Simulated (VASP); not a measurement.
# LiVI3 (Pm-3m) in VASP: further runs

One crystal, LiVI3, is run at these levels: PBE; tasks: single point.

Program: VASP 6.6.1. These are calculated values, not measurements. Logs are shortened: lines on timing, memory, paths and dates and some standing lists are left out, and cuts for length are marked.

### 1 The cell of the first run

The structure is cubic, space group Pm-3m (No. 221). Conventional cell: a = 5.659 Å, b = 5.659 Å, c = 5.659 Å, α = 90.00°, β = 90.00°, γ = 90.00°. Li (site symmetry m-3m) is surrounded by 12 I at 4.00 Å. V (site symmetry m-3m) has 6 I at 2.83 Å as nearest neighbours. I (site symmetry 4/mmm) has 2 V at 2.83 Å as nearest neighbours.

The cell was built by a generator and needn't be a form met in nature.

### 2 Single point, PBE, collinear spin, typed start (species swapped into the TmRu3C type (Pm-3m, No. 221))

INCAR

```
ALGO = Normal
EDIFF = 1E-6
ENCUT = 520
GGA = PE
ISIF = 2
ISMEAR = 0
ISPIN = 2
LASPH = True
LCHARG = True
LELF = True
LMAXMIX = 4
LORBIT = 11
LREAL = False
LVHAR = True
LWAVE = False
MAGMOM = 0 2.83 0 0 0
NBANDS = 30
NELM = 150
PREC = Accurate
SIGMA = 0.02
```

KPOINTS

```
k-points
0
Gamma
  6 6 6
```

POSCAR

```
LiVI3
1.0
    5.6592080946      0.0000000000      0.0000000000
    0.0000000000      5.6592080946      0.0000000000
    0.0000000000      0.0000000000      5.6592080946
Li V I
1 1 3
Direct
    0.5000000000      0.5000000000      0.5000000000
    0.0000000000      0.0000000000      0.0000000000
    0.5000000000      0.0000000000      0.0000000000
    0.0000000000      0.5000000000      0.0000000000
    0.0000000000      0.0000000000      0.5000000000
```

Potentials or basis: VASP PAW PBE potentials, release 64 (Li_sv, V_sv, I).

Launch:

```bash
$ cat potpaw_PBE.64/Li_sv/POTCAR potpaw_PBE.64/V_sv/POTCAR potpaw_PBE.64/I/POTCAR > POTCAR
$ mpirun -np 1 vasp_std > vasp.out
```

OUTCAR:

```text
EDIFF = 1E-6
   ENCUT = 520
   GGA = PE
   ISIF = 2
   ISMEAR = 0
   ISPIN = 2
   LASPH = True
   LORBIT = 11
   LREAL = False
   NELM = 150
   PREC = Accurate

 ion  position               nearest neighbor table
   1  0.500  0.500  0.500-
   2  0.000  0.000  0.000-   3 2.83   4 2.83   5 2.83   5 2.83   4 2.83   3 2.83
   3  0.500  0.000  0.000-   2 2.83   2 2.83
   4  0.000  0.500  0.000-   2 2.83   2 2.83
   5  0.000  0.000  0.500-   2 2.83   2 2.83

  LATTYP: Found a simple cubic cell.
 ALAT       =     5.6592080946

  Lattice vectors:

 A1 = (   5.6592080946,   0.0000000000,   0.0000000000)
 A2 = (   0.0000000000,   5.6592080946,   0.0000000000)
 A3 = (   0.0000000000,   0.0000000000,   5.6592080946)

Analysis of symmetry for initial positions (statically):
=====================================================================
 Subroutine PRICEL returns:
 Original cell was already a primitive cell.

 Routine SETGRP: Setting up the symmetry group for a
 simple cubic supercell.

 Subroutine GETGRP returns: Found 48 space group operations
 (whereof 48 operations were pure point group operations)
 out of a pool of 48 trial point group operations.

The static configuration has the point symmetry O_h .

Analysis of symmetry for dynamics (positions and initial velocities):
=====================================================================
 Subroutine PRICEL returns:
 Original cell was already a primitive cell.

 Routine SETGRP: Setting up the symmetry group for a
 simple cubic supercell.

 Subroutine GETGRP returns: Found 48 space group operations
 (whereof 48 operations were pure point group operations)
 out of a pool of 48 trial point group operations.

The dynamic configuration has the point symmetry O_h .

Analysis of structural, dynamic, and magnetic symmetry:
=====================================================================
 Subroutine PRICEL returns:
 Original cell was already a primitive cell.

 Routine SETGRP: Setting up the symmetry group for a
 simple cubic supercell.

 Subroutine GETGRP returns: Found 48 space group operations
 (whereof 48 operations were pure point group operations)
 out of a pool of 48 trial point group operations.

The overall configuration has the point symmetry O_h .

 Subroutine INISYM returns: Found 48 space group operations
 (whereof 48 operations are pure point group operations),
[... 125 lines left out ...]
   IVDW    =     0    specifies the selected vdW correction
   LEPSILON=     F    determine dielectric tensor
   LRPA    =     F    only Hartree local field effects (RPA)
 spin polarized calculation
 Gauss-broadening in eV      SIGMA  =   0.02
  energy-cutoff  :      520.00
  volume of cell :      181.25
 maximum number of plane-waves:      4945
   NGX = 21   NGY = 21   NGZ = 21

 number of electron      36.9999989 magnetization       2.9999998

 Free energy of the ion-electron system (eV)
  ---------------------------------------------------
  ext. energy  EPLUGINS =         0.00000000
  ---------------------------------------------------
  free energy    TOTEN  =       -17.52605334 eV

  energy without entropy =      -17.52605334  energy(sigma->0) =      -17.52605334

 E-fermi :   3.3342     XC(G=0):  -7.7270

 val. band max:        3.1954776272   @ k =   0.5000   0.5000   0.5000
 cond. band min:       3.5830668876   @ k =   0.0000   0.0000   0.0000
 fundamental gap:      0.3875892604
 Fermi energy:         3.3342477142

 spin component 1

 k-point     1 :       0.0000    0.0000    0.0000
  band No.  band energies     occupation
      1     -61.5345      1.00000
      2     -45.9603      1.00000
      3     -35.4329      1.00000
      4     -35.4328      1.00000
      5     -35.4327      1.00000
      6     -10.0618      1.00000
[... 649 lines left out ...]
     29       8.5413      0.00000
     30      10.5443      0.00000
 Fermi energy:         3.3342477142

 spin component 2

 k-point     1 :       0.0000    0.0000    0.0000
  band No.  band energies     occupation
      1     -59.0250      1.00000
      2     -45.9538      1.00000
      3     -32.9471      1.00000
      4     -32.9471      1.00000
      5     -32.9471      1.00000
      6     -10.0252      1.00000
[... 649 lines left out ...]
     29       8.6462      0.00000
     30      10.7158      0.00000

------------------------ aborting loop because EDIFF is reached ----------------------------------------

  FORCE on cell =-STRESS in cart. coord.  units (eV):
  Direction    XX          YY          ZZ          XY          YZ          ZX
  --------------------------------------------------------------------------------------
  -------------------------------------------------------------------------------------
  Total        0.0229909      0.0229909      0.0229909     -0.0000000     -0.0000000     -0.0000000
  in kB        0.2032356      0.2032356      0.2032356     -0.0000000     -0.0000000     -0.0000000
  external PRESSURE =       0.2032356 kB  Pullay stress =       0.0000000 kB

 VOLUME and BASIS-vectors are now :
 -----------------------------------------------------------------------------
  energy-cutoff  :      520.00
  volume of cell :      181.25
      direct lattice vectors                 reciprocal lattice vectors
     5.659208095  0.000000000  0.000000000     0.176703168  0.000000000  0.000000000
     0.000000000  5.659208095  0.000000000     0.000000000  0.176703168  0.000000000
     0.000000000  0.000000000  5.659208095     0.000000000  0.000000000  0.176703168

 POSITION                                       TOTAL-FORCE (eV/Angst)
 -----------------------------------------------------------------------------------
      2.82960      2.82960      2.82960         0.000000      0.000000      0.000000
      0.00000      0.00000      0.00000         0.000000      0.000000      0.000000
      2.82960      0.00000      0.00000         0.000000      0.000000      0.000000
      0.00000      2.82960      0.00000         0.000000      0.000000      0.000000
      0.00000      0.00000      2.82960         0.000000      0.000000      0.000000
 -----------------------------------------------------------------------------------
    total drift:                                0.000000      0.000000     -0.000000

  FREE ENERGIE OF THE ION-ELECTRON SYSTEM (eV)
  ---------------------------------------------------
  free  energy   TOTEN  =       -17.5260533364 eV

  energy  without entropy=      -17.5260533364  energy(sigma->0) =      -17.52605334

 total charge

# of ion       s       p       d       tot
------------------------------------------
    1        1.987   0.006   0.000   1.993
    2        2.147   6.080   3.095  11.322
    3        1.498   2.824   0.014   4.336
    4        1.498   2.824   0.014   4.336
    5        1.498   2.824   0.014   4.336
--------------------------------------------------
tot          8.628  14.557   3.137  26.322

 magnetization (x)

# of ion       s       p       d       tot
------------------------------------------
    1        0.001   0.001   0.000   0.002
    2        0.020   0.013   2.548   2.581
    3       -0.001  -0.012   0.006  -0.007
    4       -0.001  -0.012   0.006  -0.007
    5       -0.001  -0.012   0.006  -0.007
--------------------------------------------------
tot          0.017  -0.022   2.565   2.561
```

OSZICAR:

```text
N       E                     dE             d eps       ncg     rms          rms(c)
DAV:   1     0.254898684091E+03    0.25490E+03   -0.15473E+04  2728   0.108E+03
DAV:   2     0.475954090088E+01   -0.25014E+03   -0.23902E+03  2872   0.258E+02
DAV:   3    -0.160782836315E+02   -0.20838E+02   -0.20644E+02  3238   0.673E+01
DAV:   4    -0.177410925078E+02   -0.16628E+01   -0.16532E+01  4024   0.131E+01
DAV:   5    -0.177943600985E+02   -0.53268E-01   -0.53261E-01  3166   0.211E+00    0.967E+00
DAV:   6    -0.175236597096E+02    0.27070E+00   -0.44275E+00  2824   0.132E+01    0.576E+00
DAV:   7    -0.175262983750E+02   -0.26387E-02   -0.51472E-01  2942   0.584E+00    0.345E+00
DAV:   8    -0.175248238618E+02    0.14745E-02   -0.82249E-02  3642   0.170E+00    0.154E+00
DAV:   9    -0.175241440497E+02    0.67981E-03   -0.30861E-02  3420   0.115E+00    0.530E-01
DAV:  10    -0.175254180726E+02   -0.12740E-02   -0.25584E-03  3556   0.264E-01    0.167E-01
DAV:  11    -0.175256695409E+02   -0.25147E-03   -0.84391E-04  2730   0.160E-01    0.987E-02
DAV:  12    -0.175260150191E+02   -0.34548E-03   -0.85597E-04  2686   0.156E-01    0.750E-02
DAV:  13    -0.175260391361E+02   -0.24117E-04   -0.81749E-05  3420   0.505E-02    0.364E-02
DAV:  14    -0.175260514744E+02   -0.12338E-04   -0.56527E-05  2758   0.323E-02    0.160E-02
DAV:  15    -0.175260527379E+02   -0.12635E-05   -0.43751E-06  3558   0.996E-03    0.289E-03
DAV:  16    -0.175260533364E+02   -0.59853E-06   -0.33916E-07  2042   0.398E-03
   1 F= -.17526053E+02 E0= -.17526053E+02  d E =-.729581E-25  mag=     3.0000
```

It took 2.3 min on 1 thread of AMD EPYC 9R45 (Zen 5), shared host; peak memory 0.38 GiB.

Results:

* Free energy: -17.5261 eV
* Band gap on the k mesh: 0.39 eV, indirect (least direct gap 0.41 eV)
* Net moment: 3.00 μB per cell
* Site moments: Li +0.00; V +2.58; I -0.01 μB
* Valence electrons inside the program's atomic spheres: Li 1.99; V 11.32; I 4.34

Caveat: the cutoff is under 1.25 times the usual one of these potentials, so pressure, stress and relaxed cells hold a basis-set (Pulay) error; spin-orbit coupling is left out, which moves the levels of the heavy elements. A k mesh can miss the band edges.

### 3 Single point, PBE, collinear spin, typed start (species swapped into the TmRu3C type (Pm-3m, No. 221))

INCAR

```
SYSTEM = LiVI3
PREC = Accurate
ENCUT = 520
EDIFF = 1E-7
ISMEAR = 0
SIGMA = 0.1
LREAL = .False.
LASPH = .True.
NELM = 150
ALGO = Fast
ISIF = 2
LWAVE = .False.
LCHARG = .True.
ISPIN = 2
MAGMOM = 0 2 0 0 0
LORBIT = 11
LMAXMIX = 4
GGA = PE
LELF = .True.
LVHAR = .True.
NBANDS = 30
```

KPOINTS

```
Automatic mesh
0
Gamma
  4 4 4
  0 0 0
```

Changes to POSCAR since step 2:

```diff
@@ -2,5 +2,5 @@
 1.0
-    5.6592080946      0.0000000000      0.0000000000
-    0.0000000000      5.6592080946      0.0000000000
-    0.0000000000      0.0000000000      5.6592080946
+    5.2712211800      0.0000000000      0.0000000000
+    0.0000000000      5.2712211800      0.0000000000
+    0.0000000000      0.0000000000      5.2712211800
 Li V I
```

Potentials or basis: VASP PAW PBE potentials, release 64 (Li_sv, V_sv, I).

Launch:

```bash
$ cat potpaw_PBE.64/Li_sv/POTCAR potpaw_PBE.64/V_sv/POTCAR potpaw_PBE.64/I/POTCAR > POTCAR
$ mpirun -np 1 vasp_std > vasp.out
```

It took 83 s on 1 thread of AMD EPYC 9R14 (Zen 4), shared host; peak memory 0.29 GiB.

The run converged. Its results:

| Item | Value |
| --- | --- |
| Free energy | -16.7830 eV |
| Band gap on the k mesh | 0.30 eV, indirect (least direct gap 0.35 eV) |
| Net moment | 3.00 μB per cell |
| Site moments | Li +0.00; V +2.47; I +0.01 μB |
| Valence electrons inside the program's atomic spheres | Li 2.00; V 11.57; I 4.40 |

Levels at points of the mesh, in eV from the valence-band top:
Spin up:
```tsv
k point	band 18	band 19	band 20	band 21	band 22	band 23
(0.00, 0.00, 0.00)	-1.28	-1.28	-1.28	0.30	0.30	0.48
(0.50, 0.00, 0.00)	-1.26	-0.03	-0.03	0.32	0.81	2.60
(0.50, 0.50, 0.00)	-0.14	0.00	0.00	0.54	2.77	2.79
(0.50, 0.50, 0.50)	-0.09	-0.09	-0.09	0.70	3.64	3.64
```
Spin down:
```csv
k point,band 14,band 15,band 16,band 17,band 18,band 19,band 20,band 21
"(0.00, 0.00, 0.00)",-2.40,-1.69,-1.69,-1.69,0.73,0.84,0.84,0.84
"(0.50, 0.00, 0.00)",-3.47,-2.84,-1.89,-1.89,0.91,1.47,1.75,2.31
"(0.50, 0.50, 0.00)",-3.38,-3.30,-3.30,-1.01,1.68,2.15,2.32,2.32
"(0.50, 0.50, 0.50)",-3.79,-0.98,-0.98,-0.98,0.82,2.38,2.38,2.38
```

Caveat: the cutoff is under 1.25 times the usual one of these potentials, so pressure, stress and relaxed cells hold a basis-set (Pulay) error; spin-orbit coupling is left out, which moves the levels of the heavy elements.
